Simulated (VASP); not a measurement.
Method: PBE GGA, VASP's PBE PAW potentials (set 64) (plane waves; VASP).

The input files of a VASP run:

### INCAR
```
ALGO = Normal
EDIFF = 1E-6
ENCUT = 300
GGA = PE
ISIF = 2
ISMEAR = 0
LASPH = .TRUE.
LCHARG = .FALSE.
LMAXMIX = 4
LREAL = .FALSE.
LWAVE = .FALSE.
NELM = 100
PREC = Accurate
SIGMA = 0.1
SYSTEM = CoGa
```

### POSCAR
```
CoGa
1.0
  2.8800000000   0.0000000000   0.0000000000
  0.0000000000   2.8800000000   0.0000000000
  0.0000000000   0.0000000000   2.8800000000
Ga Co
1 1
Cartesian
  1.4308358400   1.5330412800   1.4063587200
  0.0091641600  -0.0930412800   0.0336412800
```

### KPOINTS
```
Automatic mesh
0
Gamma
9 9 9
0 0 0
```

POTCAR, in this order: Ga_d Co (PBE.64 set). Program: vasp_std.

Output of the run:

OSZICAR:
```
       N       E                     dE             d eps       ncg     rms          rms(c)
DAV:   1     0.763020963659E+02    0.76302E+02   -0.78462E+03 11684   0.187E+03
DAV:   2    -0.773681832540E+01   -0.84039E+02   -0.82321E+02 11349   0.291E+02
DAV:   3    -0.112681575166E+02   -0.35313E+01   -0.35193E+01 12798   0.656E+01
DAV:   4    -0.113139969090E+02   -0.45839E-01   -0.45832E-01 14796   0.691E+00
DAV:   5    -0.113150444045E+02   -0.10475E-02   -0.10475E-02 13181   0.894E-01    0.942E+00
DAV:   6    -0.123235079317E+02   -0.10085E+01   -0.21717E+01 12196   0.589E+01    0.112E+01
DAV:   7    -0.103904751620E+02    0.19330E+01   -0.92219E+00 11279   0.441E+01    0.187E+00
DAV:   8    -0.103675158459E+02    0.22959E-01   -0.23811E-01 13640   0.522E+00    0.615E-01
DAV:   9    -0.103621496126E+02    0.53662E-02   -0.18331E-02 15256   0.212E+00    0.127E-01
DAV:  10    -0.103618955613E+02    0.25405E-03   -0.57999E-04 14096   0.321E-01    0.613E-02
DAV:  11    -0.103618717793E+02    0.23782E-04   -0.55700E-05 14959   0.104E-01    0.154E-02
DAV:  12    -0.103618714794E+02    0.29989E-06   -0.46585E-06 12969   0.342E-02
   1 F= -.10361871E+02 E0= -.10358904E+02  d E =-.593404E-02
```

OUTCAR:
```
------------------------ aborting loop because EDIFF is reached ----------------------------------------
  FORCE on cell =-STRESS in cart. coord.  units (eV):
  Direction    XX          YY          ZZ          XY          YZ          ZX
  --------------------------------------------------------------------------------------
  Total        0.6836115      0.3246675      0.6288309     -0.0946896     -0.3417811      0.0386356
  in kB       45.8503317     21.7756881     42.1761567     -6.3509051    -22.9235095      2.5913181
  external PRESSURE =      36.6007255 kB  Pullay stress =       0.0000000 kB
  volume of cell :       23.89
      direct lattice vectors                 reciprocal lattice vectors
     2.880000000  0.000000000  0.000000000     0.347222222  0.000000000  0.000000000
     0.000000000  2.880000000  0.000000000     0.000000000  0.347222222  0.000000000
     0.000000000  0.000000000  2.880000000     0.000000000  0.000000000  0.347222222
 POSITION                                       TOTAL-FORCE (eV/Angst)
 -----------------------------------------------------------------------------------
      1.43084      1.53304      1.40636         0.134225     -1.165659      0.481930
      0.00916      2.78696      0.03364        -0.134225      1.165659     -0.481930
 -----------------------------------------------------------------------------------
    total drift:                                0.001146     -0.000087      0.001209
  FREE ENERGIE OF THE ION-ELECTRON SYSTEM (eV)
  ---------------------------------------------------
  free  energy   TOTEN  =       -10.3618714794 eV

  energy  without entropy=      -10.3559374443  energy(sigma->0) =      -10.35890446
```
(Selected blocks of OUTCAR.)

At this cut-off the stress carries a Pulay error, which pulls relaxed volumes low.

The structure is a typed CoGa crystal. The cell was not relaxed at this level, atoms are displaced from their ideal sites. The run is not spin-polarised, so no magnetic state was tried.
